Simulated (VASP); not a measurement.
Input of a VASP 6.6.1 run:

File INCAR:

```
SYSTEM = SiSnF2
ALGO = Fast ; DIPOL = 0.5 0.5 0.498
EDIFF = 1E-7 ; ENCUT = 520
GGA = PE ; IDIPOL = 3
ISIF = 2 ; ISMEAR = 0
IVDW = 12 ; LASPH = .True.
LCHARG = .False. ; LDIPOL = .True.
LREAL = .False. ; LWAVE = .False.
NBANDS = 24 ; NELM = 100
PREC = Accurate ; SIGMA = 0.02
```

KPOINTS

```
k-points
0
Gamma
  9 9 1
  0 0 0
```

The input POSCAR:

```
SiSnF2
1.0
    4.4391678169      0.0000000000      0.0000000000
   -2.2195839084      3.8444321011      0.0000000000
    0.0000000000      0.0000000000     32.0000000000
Si Sn F
1 1 2
Direct
    0.3333333333      0.6666666667      0.5106988758
    0.6666666667      0.3333333333      0.4897291033
    0.3333333333      0.6666666667      0.5618790869
    0.6666666667      0.3333333333      0.4289429339
```

Potentials or basis: VASP PAW PBE potentials, release 64 (Si, Sn_d, F).

Launch:

```bash
$ cat potpaw_PBE.64/Si/POTCAR potpaw_PBE.64/Sn_d/POTCAR potpaw_PBE.64/F/POTCAR > POTCAR
$ mpirun -np 1 vasp_std > vasp.out
```

(1) Estimate the dispersion energy per atom.

(2) Estimate the band gap on the k mesh.

(3) What does it give for the largest force?

Answers

(1) -0.085 eV.

(2) 0.41 eV, direct.

(3) 0.187 eV/Å.

Caveat: spin-orbit coupling is left out, which moves the levels of the heavy elements.

Run time: the PBE+D3(BJ) single point behind this (4 atoms in its input) took 4.1 min of wall time on one MPI rank of AMD EPYC 9R45 (Zen 5). The host was shared with other jobs, which can slow a run.
